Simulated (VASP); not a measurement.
# BaScO3 (Pm-3m) in VASP: single point with r2SCAN

Aim: the single point of BaScO3 with r2SCAN.

Everything below comes from runs of VASP 6.6.1. Logs are shortened: lines on timing, memory, paths and dates and some standing lists are left out, and cuts for length are marked.

## (1) The cell of the first run

It takes space group Pm-3m (No. 221, cubic). The conventional cell has a = 4.217 Å, b = 4.217 Å, c = 4.217 Å, α = 90.00°, β = 90.00°, γ = 90.00°. Ba (site symmetry m-3m) has 12 O at 2.98 Å and 8 Sc at 3.65 Å within 3.9 Å. O (site symmetry 4/mmm) has 2 Sc at 2.11 Å within 2.8 Å. Within 2.8 Å of Sc (site symmetry m-3m) lie 6 O at 2.11 Å.

## (2) Single point, r2SCAN

File POSCAR:

```
BaScO3
1.0
    4.2167250000      0.0000000000      0.0000000000
    0.0000000000      4.2167250000      0.0000000000
    0.0000000000      0.0000000000      4.2167250000
Ba O Sc
1 3 1
Direct
    0.5000000000      0.5000000000      0.5000000000
    0.5000000000      0.0000000000      0.0000000000
    0.0000000000      0.5000000000      0.0000000000
    0.0000000000      0.0000000000      0.5000000000
    0.0000000000      0.0000000000      0.0000000000
```

File INCAR.step1:

```
SYSTEM = BaScO3
PREC = Accurate
ENCUT = 660
ISMEAR = -1
SIGMA = 0.1012
LREAL = .False.
LASPH = .True.
NELM = 120
NBANDS = 28
GGA = PE
ALGO = Normal
EDIFF = 1E-5
LWAVE = .True.
LCHARG = .False.
GGA_COMPAT = .False.
```

File INCAR.step2:

```
SYSTEM = BaScO3
PREC = Accurate
ENCUT = 660
EDIFF = 1E-6
ISMEAR = -1
SIGMA = 0.1012
LREAL = .False.
LASPH = .True.
NELM = 120
ALGO = Normal
ISIF = 2
LWAVE = .False.
LCHARG = .False.
METAGGA = R2SCAN
LMIXTAU = .True.
NBANDS = 28
ISTART = 1
GGA_COMPAT = .False.
```

File KPOINTS:

```
Automatic mesh
0
Gamma
  8 8 8
  0 0 0
```

Potentials or basis: VASP PAW PBE potentials, release 64 (Ba_sv, O, Sc_sv).

Started as:

```console
cat potpaw_PBE.64/Ba_sv/POTCAR potpaw_PBE.64/O/POTCAR potpaw_PBE.64/Sc_sv/POTCAR > POTCAR
cp INCAR.step1 INCAR
mpirun -np 1 vasp_std > vasp.out
cp INCAR.step2 INCAR
mpirun -np 1 vasp_std > vasp.out
```

OUTCAR:

```text
SYSTEM = BaScO3
   PREC = Accurate
   ENCUT = 660
   EDIFF = 1E-6
   ISMEAR = -1
   LREAL = .False.
   LASPH = .True.
   NELM = 120
   ISIF = 2
   METAGGA = R2SCAN
   ISTART = 1

 ion  position               nearest neighbor table
   1  0.500  0.500  0.500-   2 2.98   3 2.98   4 2.98   2 2.98   3 2.98   2 2.98   4 2.98   2 2.98
                             3 2.98   4 2.98   3 2.98   4 2.98   5 3.65   5 3.65   5 3.65   5 3.65
   2  0.500  0.000  0.000-   5 2.11   5 2.11   1 2.98   1 2.98   1 2.98   1 2.98
   3  0.000  0.500  0.000-   5 2.11   5 2.11   1 2.98   1 2.98   1 2.98   1 2.98
   4  0.000  0.000  0.500-   5 2.11   5 2.11   1 2.98   1 2.98   1 2.98   1 2.98
   5  0.000  0.000  0.000-   2 2.11   3 2.11   4 2.11   4 2.11   3 2.11   2 2.11   1 3.65   1 3.65
                             1 3.65   1 3.65   1 3.65   1 3.65   1 3.65   1 3.65

  LATTYP: Found a simple cubic cell.
 ALAT       =     4.2167250000

  Lattice vectors:

 A1 = (   4.2167250000,   0.0000000000,   0.0000000000)
 A2 = (   0.0000000000,   4.2167250000,   0.0000000000)
 A3 = (   0.0000000000,   0.0000000000,   4.2167250000)

Analysis of symmetry for initial positions (statically):
=====================================================================
 Subroutine PRICEL returns:
 Original cell was already a primitive cell.

 Routine SETGRP: Setting up the symmetry group for a
 simple cubic supercell.

 Subroutine GETGRP returns: Found 48 space group operations
 (whereof 48 operations were pure point group operations)
 out of a pool of 48 trial point group operations.

The static configuration has the point symmetry O_h .

Analysis of symmetry for dynamics (positions and initial velocities):
=====================================================================
 Subroutine PRICEL returns:
 Original cell was already a primitive cell.

 Routine SETGRP: Setting up the symmetry group for a
 simple cubic supercell.

 Subroutine GETGRP returns: Found 48 space group operations
 (whereof 48 operations were pure point group operations)
 out of a pool of 48 trial point group operations.

The dynamic configuration has the point symmetry O_h .

 Subroutine INISYM returns: Found 48 space group operations
 (whereof 48 operations are pure point group operations),
 and found     1 'primitive' translations

----------------------------------------------------------------------------------------

                                     Primitive cell

  volume of cell :      74.9766

  direct lattice vectors                    reciprocal lattice vectors
     4.216725000  0.000000000  0.000000000     0.237150869  0.000000000  0.000000000
     0.000000000  4.216725000  0.000000000     0.000000000  0.237150869  0.000000000
     0.000000000  0.000000000  4.216725000     0.000000000  0.000000000  0.237150869

  length of vectors
     4.216725000  4.216725000  4.216725000     0.237150869  0.237150869  0.237150869

  position of ions in fractional coordinates (direct lattice)
     0.500000000  0.500000000  0.500000000
     0.500000000  0.000000000  0.000000000
     0.000000000  0.500000000  0.000000000
     0.000000000  0.000000000  0.500000000
     0.000000000  0.000000000  0.000000000

  ion indices of the primitive-cell ions
   primitive index   ion index
                 1           1
                 2           2
                 3           3
                 4           4
                 5           5

----------------------------------------------------------------------------------------

 KPOINTS: Automatic mesh

Automatic generation of k-mesh.
 Grid dimensions read from file:
 generate k-points for:    8    8    8

 Generating k-lattice:

  Cartesian coordinates                     Fractional coordinates (reciprocal lattice)
     0.029643859  0.000000000  0.000000000     0.125000000  0.000000000  0.000000000
     0.000000000  0.029643859  0.000000000     0.000000000  0.125000000  0.000000000
     0.000000000  0.000000000  0.029643859     0.000000000  0.000000000  0.125000000

  Length of vectors
     0.029643859  0.029643859  0.029643859

  Shift w.r.t. Gamma in fractional coordinates (k-lattice)
     0.000000000  0.000000000  0.000000000

 Subroutine IBZKPT returns following result:
 ===========================================

 Found     35 irreducible k-points:

 Following reciprocal coordinates:
            Coordinates               Weight
  0.000000  0.000000  0.000000      1.000000
  0.125000  0.000000  0.000000      6.000000
  0.250000  0.000000  0.000000      6.000000
  0.375000  0.000000  0.000000      6.000000
  0.500000  0.000000  0.000000      3.000000
  0.125000  0.125000  0.000000     12.000000
[... 16 lines left out ...]
  0.375000  0.375000  0.125000     24.000000
  0.500000  0.375000  0.125000     24.000000
 [... further k-points ...]
   k-points           NKPTS =     35   k-points in BZ     NKDIM =     35   number of bands    NBANDS=     28
   number of dos      NEDOS =    301   number of ions     NIONS =      5
   total plane-waves  NPLWV =  46656
   dimension x,y,z NGX =    36 NGY =   36 NGZ =   36
   dimension x,y,z NGXF=    72 NGYF=   72 NGZF=   72
   ions per type =               1   3   1
   NGX,Y,Z   is equivalent  to a cutoff of  14.19, 14.19, 14.19 a.u.
   NGXF,Y,Z  is equivalent  to a cutoff of  28.39, 28.39, 28.39 a.u.
 SYSTEM =  BaScO3
   PREC   = accura    normal or accurate (medium, high low for compatibility)
   ISTART =      1    job   : 0-new  1-cont  2-samecut
   ICHARG =      0    charge: 1-file 2-atom 10-const
   ISPIN  =      1    spin polarized calculation?
   LNONCOLLINEAR =      F non collinear calculations
   LSORBIT =      F    spin-orbit coupling
   LASPH  =      T    aspherical Exc in radial PAW
   ENCUT  =  660.0 eV  48.51 Ry    6.96 a.u.   8.83  8.83  8.83*2*pi/ulx,y,z
   NELM   =    120;   NELMIN=  2; NELMDL=  0     # of ELM steps
   EDIFF  = 0.1E-05   stopping-criterion for ELM
   LREAL  =      F    real-space projection
   EDIFFG = 0.1E-04   stopping-criterion for IOM
   NSW    =      0    number of steps for IOM
   IBRION =     -1    ionic relax: 0-MD 1-quasi-New 2-CG
   NFREE  =      0    steps in history (QN), initial steepest desc. (CG)
   ISIF   =      2    stress and relaxation
   ISYM   =      2    0-nonsym 1-usesym 2-fastsym
   POTIM  = 0.5000    time-step for ionic-motion
   TEBEG  =    0.0;   TEEND  =   0.0 temperature during run
   PSTRESS=    0.0 pullay stress
   NELECT =      39.0000    total number of electrons
   NUPDOWN=      -1.0000    fix difference up-down
   EMIN   =  10.00;   EMAX   =-10.00  energy-range for DOS
   EFERMI =   0.00;   METHOD = LEGACY
   ISMEAR =    -1;   SIGMA  =   0.10  broadening in eV -4-tet -1-fermi 0-gaus
   EFERMI_NEDOS =   21; number of points for ismear=-14 and -15
   IALGO  =     38    algorithm
   IMIX   =      4    mixing-type and parameters
     AMIX     =   0.40;   BMIX     =  1.00
     AMIX_MAG =   1.60;   BMIX_MAG =  1.00
  volume/ion in A,a.u.               =      15.00       101.19
  Fermi-wavevector in a.u.,A,eV,Ry     =   1.316602  2.488017 23.584885  1.733440
  Thomas-Fermi vector in A             =   2.446702
   LORBIT       =      0    0 simple, 1 ext, 2 COOP (PROOUT), +10 PAW based schemes
   METAGGA = R2SCAN    functional components
   LHFCALC =     F    Hartree Fock is set to
   AEXX    =    0.0000 exact exchange contribution
   IVDW    =     0    specifies the selected vdW correction
   LEPSILON=     F    determine dielectric tensor
   LRPA    =     F    only Hartree local field effects (RPA)
 non-spin polarized calculation
  energy-cutoff  :      660.00
  volume of cell :       74.98
 maximum number of plane-waves:      2945
 NGX is ok and might be reduce to    36
   NGX = 17   NGY = 17   NGZ = 17

 number of electron      39.0000019 magnetization

 Free energy of the ion-electron system (eV)
  ---------------------------------------------------
  ext. energy  EPLUGINS =         0.00000000
  ---------------------------------------------------
  free energy    TOTEN  =       -70.91915985 eV

  energy without entropy =      -70.76185412  energy(sigma->0) =      -70.84050699

 E-fermi :   1.3218     XC(G=0): -11.0053

 val. band max:        1.3184976322   @ k =   0.5000   0.3750   0.3750
 cond. band min:       1.3584679456   @ k =   0.1250   0.1250   0.0000
 fundamental gap:      0.0399703134
 Fermi energy:         1.3218173838

 k-point     1 :       0.0000    0.0000    0.0000
  band No.  band energies     occupation
      1     -47.1182      2.00000
      2     -24.8474      2.00000
      3     -24.8474      2.00000
      4     -24.8474      2.00000
      5     -24.3897      2.00000
      6     -15.7106      2.00000
[... 20 lines left out ...]
     27       8.8109      0.00000
     28       8.8109      0.00000

 k-point     2 :       0.1250    0.0000    0.0000
  band No.  band energies     occupation
      1     -47.1179      2.00000
      2     -24.8747      2.00000
      3     -24.8469      2.00000
      4     -24.8469      2.00000
      5     -24.3744      2.00000
      6     -15.6987      2.00000
[... 20 lines left out ...]
     27       8.8119      0.00000
     28       9.1367      0.00000

 k-point     3 :       0.2500    0.0000    0.0000
  band No.  band energies     occupation
      1     -47.1173      2.00000
      2     -24.9359      2.00000
      3     -24.8458      2.00000
      4     -24.8458      2.00000
      5     -24.3412      2.00000
      6     -15.7091      2.00000
[... 20 lines left out ...]
     27       9.3591      0.00000
     28      10.0633      0.00000

 k-point     4 :       0.3750    0.0000    0.0000
  band No.  band energies     occupation
      1     -47.1166      2.00000
      2     -24.9926      2.00000
      3     -24.8447      2.00000
      4     -24.8447      2.00000
      5     -24.3117      2.00000
      6     -15.7525      2.00000
[... 578 lines left out ...]
     27      10.0508      0.00000
     28      10.4605      0.00000

 k-point    23 :       0.3750    0.3750    0.1250
  band No.  band energies     occupation
      1     -47.1148      2.00000
      2     -24.9670      2.00000
      3     -24.9592      2.00000
      4     -24.8623      2.00000
      5     -24.2975      2.00000
      6     -15.4049      2.00000
[... 20 lines left out ...]
     27      10.2774      0.00000
     28      10.4108      0.00000

 k-point    24 :       0.5000    0.3750    0.1250
  band No.  band energies     occupation
      1     -47.1145      2.00000
      2     -24.9827      2.00000
      3     -24.9589      2.00000
      4     -24.8617      2.00000
      5     -24.2955      2.00000
      6     -15.3754      2.00000
[... 20 lines left out ...]
     27      10.4264      0.00000
     28      10.5929      0.00000

 [... further k-points ...]

------------------------ aborting loop because EDIFF is reached ----------------------------------------

  FORCE on cell =-STRESS in cart. coord.  units (eV):
  Direction    XX          YY          ZZ          XY          YZ          ZX
  --------------------------------------------------------------------------------------
  -------------------------------------------------------------------------------------
  Total       -1.0413544     -1.0413544     -1.0413544      0.0000000      0.0000000     -0.0000000
  in kB      -22.2527297    -22.2527297    -22.2527297      0.0000000      0.0000000     -0.0000000
  external PRESSURE =     -22.2527297 kB  Pullay stress =       0.0000000 kB

 VOLUME and BASIS-vectors are now :
 -----------------------------------------------------------------------------
  energy-cutoff  :      660.00
  volume of cell :       74.98
      direct lattice vectors                 reciprocal lattice vectors
     4.216725000  0.000000000  0.000000000     0.237150869  0.000000000  0.000000000
     0.000000000  4.216725000  0.000000000     0.000000000  0.237150869  0.000000000
     0.000000000  0.000000000  4.216725000     0.000000000  0.000000000  0.237150869

 POSITION                                       TOTAL-FORCE (eV/Angst)
 -----------------------------------------------------------------------------------
      2.10836      2.10836      2.10836         0.000000      0.000000      0.000000
      2.10836      0.00000      0.00000         0.000000      0.000000      0.000000
      0.00000      2.10836      0.00000         0.000000      0.000000      0.000000
      0.00000      0.00000      2.10836         0.000000      0.000000      0.000000
      0.00000      0.00000      0.00000         0.000000      0.000000      0.000000
 -----------------------------------------------------------------------------------
    total drift:                                0.000000      0.000000     -0.000000

  FREE ENERGIE OF THE ION-ELECTRON SYSTEM (eV)
  ---------------------------------------------------
  free  energy   TOTEN  =       -70.9191598537 eV

  energy  without entropy=      -70.7618541235  energy(sigma->0) =      -70.84050699
```

Wall time 4.9 min (1 thread of Intel Xeon 8481C, shared host); peak memory 0.29 GiB.

What came out:

- Free energy: -70.9192 eV
- Pressure: -2.2 GPa
- Band gap on the k mesh: zero (an odd number of electrons rules out a gap without spin polarisation)

Levels at points of the mesh, in eV from the Fermi level:
| k point | band 17 | band 18 | band 19 | band 20 | band 21 | band 22 | band 23 | band 24 |
| --- | --- | --- | --- | --- | --- | --- | --- | --- |
| (0.00, 0.00, 0.00) | -0.64 | 0.16 | 0.16 | 0.16 | 5.01 | 5.01 | 5.01 | 5.57 |
| (0.50, 0.00, 0.00) | -1.08 | -1.08 | -0.19 | -0.19 | 5.41 | 6.65 | 6.65 | 7.23 |
| (0.50, 0.50, 0.00) | -0.80 | -0.63 | -0.63 | 0.18 | 6.61 | 6.61 | 7.16 | 7.41 |
| (0.50, 0.50, 0.50) | -1.83 | 0.25 | 0.25 | 0.25 | 7.06 | 7.06 | 7.06 | 7.42 |

Caveat: the PAW data sets were made with another functional, which shifts forces and pressure a little; spin-orbit coupling is left out, which moves the levels of the heavy elements; an odd number of electrons without spin polarisation forces a metal; a magnetic or distorted state may lie lower.

The gap in the log of VASP goes by the Fermi energy; the results here count the filled bands.